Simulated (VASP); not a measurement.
Data:

```xyz
2
Lattice="1.6144 -2.7963 0.0000 1.6144 2.7963 0.0000 0.0000 0.0000 5.1733" Properties=species:S:1:pos:R:3 pbc="T T T"
Zr     1.6144     0.9321     1.2433
Zr     1.6144    -0.9321     3.8800
```

These are PBE GGA, VASP's PBE PAW potentials (set 64) (plane waves; VASP 6.6.1) values and carry that method's errors. Numerical set-up: 480 eV cut-off, 12×12×8 Γ-centred mesh, first-order Methfessel-Paxton smearing of 0.10 eV, potentials Zr_sv.

Q: Give the force on each atom (eV/Å).

A: 
| atom | Fx | Fy | Fz |
|---|---|---|---|
| Zr1 | 0.000 | 0.000 | 0.177 |
| Zr2 | 0.000 | 0.000 | -0.177 |

Q: Give the stress tensor in GPa (positive for a compressed cell).

A: 
```
0.44  0.00  0.00
0.00  0.44  0.00
0.00  0.00  0.15
```
The pressure is its mean diagonal, 0.34 GPa.

The compound is Zr in the hcp structure. This cell was strained or had an atom moved on purpose.
